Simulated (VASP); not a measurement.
# Na3Lu5 (R-3m) in VASP: relaxation of cell and atoms with PBEsol

Aim: the relaxation of cell and atoms of Na3Lu5 with PBEsol.

Everything below comes from runs of VASP 6.6.1. Logs are shortened: lines on timing, memory, paths and dates and some standing lists are left out, and cuts for length are marked.

### Step 1. The cell of the first run

The structure is trigonal, space group R-3m (No. 166). The conventional cell has a = 7.190 Å, b = 7.190 Å, c = 17.611 Å, α = 90.00°, β = 90.00°, γ = 120.00°. Na (site symmetry 2/m) has 4 Na at 3.59 Å and 8 Lu at 3.59 Å within 4.7 Å. Within 4.7 Å of Lu (site symmetry -3m) lie 6 Na at 3.59 Å and 6 Lu at 3.59 Å. Lu (site symmetry -3m) has 6 Na at 3.59 Å and 6 Lu at 3.59 Å within 4.7 Å. Lu (site symmetry 2/m) has 4 Na at 3.59 Å and 8 Lu at 3.59 Å within 4.7 Å.

### Step 2. Relaxation of cell and atoms, PBEsol

INCAR reads:

```
PREC = Accurate ; ENCUT = 600
EDIFF = 1E-7 ; ISMEAR = 1
SIGMA = 0.1 ; LREAL = F
LASPH = T ; NELM = 120
ALGO = Normal ; ISIF = 3
LWAVE = F ; LCHARG = F
GGA = PS ; IBRION = 2
NSW = 80 ; EDIFFG = -0.03
GGA_COMPAT = F ; NELMIN = 4
```

KPOINTS reads:

```
regular mesh
0
Gamma
  4 4 4
```

POSCAR reads:

```
Na3Lu5
1.0
    0.0000000000      5.0837500000      5.0837500000
    5.0837500000      0.0000000000      5.0837500000
    5.0837500000      5.0837500000      0.0000000000
Na Lu
3 5
Direct
    0.0000000000      0.0000000000      0.0000000000
    0.0000000000      0.0000000000      0.5000000000
    0.0000000000      0.5000000000      0.0000000000
    0.0000000000      0.5000000000      0.5000000000
    0.5000000000      0.0000000000      0.0000000000
    0.5000000000      0.0000000000      0.5000000000
    0.5000000000      0.5000000000      0.0000000000
    0.5000000000      0.5000000000      0.5000000000
```

Potentials or basis: VASP PAW PBE potentials, release 64 (Na_pv, Lu).

The run is started by

```console
cat potpaw_PBE.64/Na_pv/POTCAR potpaw_PBE.64/Lu/POTCAR > POTCAR
mpirun -np 1 vasp_std > vasp.out
```

OUTCAR:

```text
PREC = Accurate
   ENCUT = 600
   EDIFF = 1E-7
   ISMEAR = 1
   LREAL = F
   LASPH = T
   NELM = 120
   ISIF = 3
   GGA = PS
   IBRION = 2
   NSW = 80
   EDIFFG = -0.03
   NELMIN = 4

 ion  position               nearest neighbor table
   1  0.000  0.000  0.000-
   2  0.000  0.000  0.500-
   3  0.000  0.500  0.000-
   4  0.000  0.500  0.500-   8 3.59   7 3.59   6 3.59   6 3.59   7 3.59   8 3.59
   5  0.500  0.000  0.000-   6 3.59   7 3.59   6 3.59   8 3.59   7 3.59   8 3.59
   6  0.500  0.000  0.500-   5 3.59   8 3.59   5 3.59   7 3.59   4 3.59   7 3.59   8 3.59   4 3.59

   7  0.500  0.500  0.000-   5 3.59   8 3.59   4 3.59   6 3.59   8 3.59   5 3.59   6 3.59   4 3.59

   8  0.500  0.500  0.500-   4 3.59   6 3.59   7 3.59   5 3.59   7 3.59   5 3.59   6 3.59   4 3.59

  LATTYP: Found a face centered cubic cell.
 ALAT       =    10.1675000000

  Lattice vectors:

 A1 = (   0.0000000000,   5.0837500000,   5.0837500000)
 A2 = (   5.0837500000,   0.0000000000,   5.0837500000)
 A3 = (   5.0837500000,   5.0837500000,   0.0000000000)

Analysis of symmetry for initial positions (statically):
=====================================================================
 Subroutine PRICEL returns:
 Original cell was already a primitive cell.

 Routine SETGRP: Setting up the symmetry group for a
 face centered cubic supercell.

 Subroutine GETGRP returns: Found 12 space group operations
 (whereof  4 operations were pure point group operations)
 out of a pool of 48 trial point group operations.

The static configuration has the point symmetry C_2h.
 The point group associated with its full space group is D_3d.

Analysis of symmetry for dynamics (positions and initial velocities):
=====================================================================
 Subroutine PRICEL returns:
 Original cell was already a primitive cell.

 Routine SETGRP: Setting up the symmetry group for a
 face centered cubic supercell.

 Subroutine GETGRP returns: Found 12 space group operations
 (whereof  4 operations were pure point group operations)
 out of a pool of 48 trial point group operations.

The dynamic configuration has the point symmetry C_2h.
 The point group associated with its full space group is D_3d.

 Subroutine INISYM returns: Found 12 space group operations
 (whereof  4 operations are pure point group operations),
 and found     1 'primitive' translations

----------------------------------------------------------------------------------------

                                     Primitive cell

  volume of cell :     262.7741

  direct lattice vectors                    reciprocal lattice vectors
     0.000000000  5.083750000  5.083750000    -0.098352594  0.098352594  0.098352594
     5.083750000  0.000000000  5.083750000     0.098352594 -0.098352594  0.098352594
     5.083750000  5.083750000  0.000000000     0.098352594  0.098352594 -0.098352594

  length of vectors
     7.189508198  7.189508198  7.189508198     0.170351690  0.170351690  0.170351690

  position of ions in fractional coordinates (direct lattice)
     0.000000000  0.000000000  0.000000000
     0.000000000  0.000000000  0.500000000
     0.000000000  0.500000000  0.000000000
     0.000000000  0.500000000  0.500000000
     0.500000000  0.000000000  0.000000000
     0.500000000  0.000000000  0.500000000
     0.500000000  0.500000000  0.000000000
     0.500000000  0.500000000  0.500000000

  ion indices of the primitive-cell ions
   primitive index   ion index
                 1           1
                 2           2
                 3           3
                 4           4
                 5           5
                 6           6
                 7           7
                 8           8

----------------------------------------------------------------------------------------

 KPOINTS: regular mesh

Automatic generation of k-mesh.
 Grid dimensions read from file:
 generate k-points for:    4    4    4

 Generating k-lattice:

  Cartesian coordinates                     Fractional coordinates (reciprocal lattice)
    -0.024588149  0.024588149  0.024588149     0.250000000  0.000000000  0.000000000
     0.024588149 -0.024588149  0.024588149     0.000000000  0.250000000  0.000000000
     0.024588149  0.024588149 -0.024588149     0.000000000  0.000000000  0.250000000

  Length of vectors
     0.042587922  0.042587922  0.042587922

  Shift w.r.t. Gamma in fractional coordinates (k-lattice)
     0.000000000  0.000000000  0.000000000

 Subroutine IBZKPT returns following result:
 ===========================================

 Found     13 irreducible k-points:

 Following reciprocal coordinates:
            Coordinates               Weight
  0.000000  0.000000  0.000000      1.000000
  0.250000  0.000000  0.000000      2.000000
  0.000000  0.250000  0.000000      6.000000
  0.500000  0.000000  0.000000      1.000000
  0.000000  0.500000  0.000000      3.000000
  0.250000  0.250000  0.000000      6.000000
  0.500000  0.250000  0.000000      6.000000
  0.000000  0.500000  0.250000     12.000000
  0.250000  0.000000  0.500000      6.000000
 -0.250000  0.250000  0.000000      6.000000
  0.000000 -0.250000  0.250000      6.000000
  0.500000  0.500000  0.000000      3.000000
 -0.250000  0.500000  0.250000      6.000000
   k-points           NKPTS =     13   k-points in BZ     NKDIM =     13   number of bands    NBANDS=     87
   number of dos      NEDOS =    301   number of ions     NIONS =      8
   total plane-waves  NPLWV = 216000
   dimension x,y,z NGX =    60 NGY =   60 NGZ =   60
   dimension x,y,z NGXF=   120 NGYF=  120 NGZF=  120
   ions per type =               3   5
   NGX,Y,Z   is equivalent  to a cutoff of  13.87, 13.87, 13.87 a.u.
   NGXF,Y,Z  is equivalent  to a cutoff of  27.75, 27.75, 27.75 a.u.
 SYSTEM =  unknown system
   PREC   = accura    normal or accurate (medium, high low for compatibility)
   ISTART =      0    job   : 0-new  1-cont  2-samecut
   ICHARG =      2    charge: 1-file 2-atom 10-const
   ISPIN  =      1    spin polarized calculation?
   LNONCOLLINEAR =      F non collinear calculations
   LSORBIT =      F    spin-orbit coupling
   LASPH  =      T    aspherical Exc in radial PAW
   ENCUT  =  600.0 eV  44.10 Ry    6.64 a.u.  14.36 14.36 14.36*2*pi/ulx,y,z
   NELM   =    120;   NELMIN=  4; NELMDL= -5     # of ELM steps
   EDIFF  = 0.1E-06   stopping-criterion for ELM
   LREAL  =      F    real-space projection
   EDIFFG = -.3E-01   stopping-criterion for IOM
   NSW    =     80    number of steps for IOM
   IBRION =      2    ionic relax: 0-MD 1-quasi-New 2-CG
   NFREE  =      1    steps in history (QN), initial steepest desc. (CG)
   ISIF   =      3    stress and relaxation
   ISYM   =      2    0-nonsym 1-usesym 2-fastsym
   POTIM  = 0.5000    time-step for ionic-motion
   TEBEG  =    0.0;   TEEND  =   0.0 temperature during run
   PSTRESS=    0.0 pullay stress
   NELECT =     146.0000    total number of electrons
   NUPDOWN=      -1.0000    fix difference up-down
   EMIN   =  10.00;   EMAX   =-10.00  energy-range for DOS
   EFERMI =   0.00;   METHOD = LEGACY
   ISMEAR =     1;   SIGMA  =   0.10  broadening in eV -4-tet -1-fermi 0-gaus
   EFERMI_NEDOS =   21; number of points for ismear=-14 and -15
   IALGO  =     38    algorithm
   IMIX   =      4    mixing-type and parameters
     AMIX     =   0.40;   BMIX     =  1.00
     AMIX_MAG =   1.60;   BMIX_MAG =  1.00
  volume/ion in A,a.u.               =      32.85       221.66
  Fermi-wavevector in a.u.,A,eV,Ry     =   1.345855  2.543297 24.644581  1.811326
  Thomas-Fermi vector in A             =   2.473734
   LORBIT       =      0    0 simple, 1 ext, 2 COOP (PROOUT), +10 PAW based schemes
   GGA     = PS    functional components
   LHFCALC =     F    Hartree Fock is set to
   AEXX    =    0.0000 exact exchange contribution
   IVDW    =     0    specifies the selected vdW correction
   LEPSILON=     F    determine dielectric tensor
   LRPA    =     F    only Hartree local field effects (RPA)
 conjugate gradient relaxation of ions
 non-spin polarized calculation
 Methfessel and Paxton  Order N= 1 SIGMA  =   0.10
  energy-cutoff  :      600.00
  volume of cell :      262.77
 maximum number of plane-waves:      8836
 NGX is ok and might be reduce to    60
   NGX = 29   NGY = 29   NGZ = 29

--------------------------------------- Ionic step        1  -------------------------------------------

 number of electron     145.9999957 magnetization

 Free energy of the ion-electron system (eV)
  ---------------------------------------------------
  ext. energy  EPLUGINS =         0.00000000
  ---------------------------------------------------
  free energy    TOTEN  =       -25.66483137 eV

  energy without entropy =      -25.66988876  energy(sigma->0) =      -25.66651717

------------------------ aborting loop because EDIFF is reached ----------------------------------------

  FORCE on cell =-STRESS in cart. coord.  units (eV):
  Direction    XX          YY          ZZ          XY          YZ          ZX
  --------------------------------------------------------------------------------------
  -------------------------------------------------------------------------------------
  Total       -5.0206453     -5.0206453     -5.0206453     -0.9184144      0.9184144     -0.9184144
  in kB      -30.6117085    -30.6117085    -30.6117085     -5.5997251      5.5997251     -5.5997251
  external PRESSURE =     -30.6117085 kB  Pullay stress =       0.0000000 kB
[... 237 lines left out ...]
  energy  without entropy=      -26.0307173943  energy(sigma->0) =      -26.02923419

--------------------------------------- Ionic step        7  -------------------------------------------

 number of electron     145.9999998 magnetization

 Free energy of the ion-electron system (eV)
  ---------------------------------------------------
  ext. energy  EPLUGINS =         0.00000000
  ---------------------------------------------------
  free energy    TOTEN  =       -26.03275584 eV

  energy without entropy =      -26.03747322  energy(sigma->0) =      -26.03432830

 E-fermi :   1.7454     XC(G=0):  -9.5336

 val. band max:        1.7070103985   @ k =   0.2500   0.0000   0.5000
 cond. band min:       1.7696233624   @ k =  -0.2500   0.2500   0.0000
 fundamental gap:      0.0626129639
 Fermi energy:         1.7454231254

 k-point     1 :       0.0000    0.0000    0.0000
  band No.  band energies     occupation
      1     -55.2714      2.00000
      2     -55.0868      2.00000
      3     -54.7774      2.00000
      4     -54.7589      2.00000
      5     -54.7589      2.00000
      6     -25.9687      2.00000
[... 1133 lines left out ...]
     84       3.9919      0.00000
     85       4.1087      0.00000
 [bands above 85 left out]

------------------------ aborting loop because EDIFF is reached ----------------------------------------

  FORCE on cell =-STRESS in cart. coord.  units (eV):
  Direction    XX          YY          ZZ          XY          YZ          ZX
  --------------------------------------------------------------------------------------
  -------------------------------------------------------------------------------------
  Total        0.0734953      0.0734953      0.0734953      0.0717145     -0.0717145      0.0717145
  in kB        0.5084663      0.5084663      0.5084663      0.4961459     -0.4961459      0.4961459
  external PRESSURE =       0.5084663 kB  Pullay stress =       0.0000000 kB
[... 23 lines left out ...]
  FREE ENERGIE OF THE ION-ELECTRON SYSTEM (eV)
  ---------------------------------------------------
  free  energy   TOTEN  =       -26.0327558398 eV

  energy  without entropy=      -26.0374732205  energy(sigma->0) =      -26.03432830

 reached required accuracy - stopping structural energy minimisation
```

It took 45 min on 1 thread of AMD EPYC 9R45 (Zen 5), shared host; peak memory 0.69 GiB.

What came out:

```
Free energy                           : -26.0328 eV
Relaxed volume                        : 28.95 Å³/atom
Relaxed cell                          : a = 7.020 Å, b = 6.773 Å, c = 6.773 Å, α = 60.00°, β = 61.16°, γ = 61.16°
Space group after relaxing (to 0.1 Å) : R-3m (No. 166)
Energy gained by relaxing             : 46.0 meV/atom
Ionic steps                           : 7
Pressure after relaxing               : 0.1 GPa
Band gap on the k mesh                : zero (bands 73 and 74 overlap by 0.34 eV)
```

The path:
| step | energy change (eV) | largest force (eV/Å) | pressure (GPa) | volume (Å³) |
| --- | --- | --- | --- | --- |
| 1 | 0.0000 | 0.0000 | -3.06 | 262.77 |
| 2 | -0.3274 | 0.0000 | -0.88 | 239.60 |
| 3 | -0.3557 | 0.0000 | -0.10 | 232.87 |
| 4 | -0.3571 | 0.0000 | 0.10 | 231.08 |
| 5 | -0.3570 | 0.0000 | 0.18 | 230.48 |
| 6 | -0.3637 | 0.0000 | 0.14 | 230.84 |
| 7 | -0.3679 | 0.0000 | 0.05 | 231.58 |

Final structure:
```
Na Lu
1.0
    -0.17306    4.96213    4.96213
     4.78907    0.00000    4.78907
     4.78907    4.78907    0.00000
Na Lu
3 5
Direct
  0.00000 0.00000 0.00000
  0.00000 0.00000 0.50000
  0.00000 0.50000 0.00000
  0.00000 0.50000 0.50000
  0.50000 0.00000 0.00000
  0.50000 0.00000 0.50000
  0.50000 0.50000 0.00000
  0.50000 0.50000 0.50000
```

Caveat: the PAW data sets were made with another functional, which shifts forces and pressure a little; spin-orbit coupling is left out, which moves the levels of the heavy elements.

The gap in the log of VASP goes by the Fermi energy; the results here count the filled bands.